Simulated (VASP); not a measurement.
```xyz
12
Lattice="4.2025 0.0000 0.0000 -2.1013 3.6395 0.0000 0.0000 0.0000 20.5415" Properties=species:S:1:pos:R:3 pbc="T T T"
Mg    -2.1013     3.6395    20.5381
Mg     0.0000     0.0000    10.2673
Mg     2.1013     1.2132    17.1175
Mg     0.0000     2.4263     6.8467
Mg     2.1013     1.2132     3.4214
Mg     0.0000     2.4263    13.6922
Se     0.0000     0.0000    17.9660
Se     4.2025     0.0000     7.6952
Se     2.1013     1.2132    14.5427
Se     0.0000     2.4263     4.2719
Se     2.1013     1.2132     0.8507
Se     0.0000     2.4263    11.1215
```

Calculation: r2SCAN meta-GGA, VASP's PBE PAW potentials (set 64) (plane waves; VASP). Run with 400 eV cut-off, 7×7×2 Γ-centred mesh, tetrahedra with Blöchl corrections, potentials Mg Se. Only 31 bands were computed for the cell's 48 valence electrons, so the upper part of the conduction-band density of states is incomplete: its fall towards zero at the top comes from missing empty bands, not from the crystal.

**Question.** Tabulate the total density of states (states/eV per cell) against energy (eV; zero at the valence-band maximum or, without a gap, the Fermi level).

**Answer.** 
```
E (eV) | DOS (states/eV)
    -9.91 |  0.00
    -9.68 |  0.00
    -9.33 |  0.00
    -9.09 |  0.00
    -8.74 |  0.00
    -8.50 |  0.00
    -8.27 |  0.00
    -7.92 |  0.00
    -7.68 |  0.00
    -7.33 |  0.00
    -7.09 |  0.00
    -6.86 |  0.00
    -6.51 |  0.00
    -6.27 |  0.00
    -5.92 |  0.00
    -5.68 |  0.00
    -5.33 |  0.00
    -5.10 |  0.00
    -4.86 |  0.00
    -4.51 |  0.00
    -4.27 |  0.00
    -3.92 |  0.00
    -3.69 |  0.00
    -3.45 |  0.00
    -3.10 | #### 3.01
    -2.86 | ################### 13.1
    -2.51 | ################### 12.9
    -2.28 | ###### 4.02
    -2.04 | ###### 4.15
    -1.69 | ############## 9.65
    -1.45 | ############### 10.2
    -1.10 | ######################## 16.3
    -0.87 | ###################### 14.8
    -0.63 | ############################## 20.6
    -0.28 | ############### 10.2
    -0.04 | #### 2.83
     0.31 |  0.00
     0.54 |  0.00
     0.78 |  0.00
     1.13 |  0.00
     1.37 |  0.00
     1.72 |  0.00
     1.95 |  0.00
     2.19 |  0.00
     2.54 |  0.00
     2.78 |  0.00
     3.13 |  0.00
     3.36 |  0.00
     3.72 |  0.08
     3.95 |  0.21
     4.19 | # 0.48
     4.54 | #### 2.78
     4.77 | ###### 4.17
     5.13 | ############ 8.39
     5.36 | ############### 10.4
     5.60 | ############ 8.25
     5.95 | ############# 8.59
     6.18 | ##### 3.36
     6.54 | ### 2.14
     6.77 | # 0.48
```
Within 2 eV below the valence-band maximum the largest weight inside VASP's projection spheres is Se p.

The structure was generated: MgSe was put into the 6H type (P6_3mc), which need not be its known phase. It was relaxed first.
